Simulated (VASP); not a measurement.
```
Fe
1.0
   -1.42068     1.40085     1.47364
    1.42068    -1.40085     1.47364
    1.42068     1.40085    -1.47364
Fe
1
Direct
  0.00000   0.00000   0.00000
```
Starting moments (μB, in the order of the record's atoms Fe): 2.5.

The base run (VASP): PBE GGA, plane waves, VASP's PBE PAW potentials (set 64). Settings: 400 eV cut-off, 16×16×16 Γ-centred mesh, first-order Methfessel-Paxton smearing of 0.10 eV, potentials Fe.

One setting is varied at a time; ΔE counts from the base run, which has PREC = Accurate, LREAL = .FALSE., LASPH = .TRUE. and ADDGRID unset. The base run took about 20 core-seconds. Costs are core time on shared hosts, one run each; read them as rough ratios.

Pressures at a finite cut-off, here 400 eV, hold a Pulay part, which wasn't tested here.

| setting | cost over the base run | electronic steps | ΔE (meV/atom) | pressure (GPa) |
|---|---|---|---|---|
| PREC = Normal | within a factor of 2 | 15 | 0.0 | -5.75 |
| PREC = Low | within a factor of 2 | 15 | -0.5 | -5.91 |
| LASPH = .FALSE. | within a factor of 2 | 14 | 4.3 | -5.49 |
| base run | reference | 15 | 0.0 | -5.74 |
| PREC = Single | within a factor of 2 | 15 | 0.0 | -5.83 |
| ADDGRID = .TRUE. | within a factor of 2 | 15 | 0.0 | -5.73 |
| LREAL = Auto | about 2 times, at the limit of the timing noise | 15 | [?] | -5.74 |

Problem. One entry is withheld; supply it.

Solution. 
- LREAL = Auto, ΔE (meV/atom): -0.3

Left out are runs that failed, have no time on record or changed the cell.

The compound is Fe in the bcc structure. The cell was not relaxed at this level, it is distorted from the ideal structure.
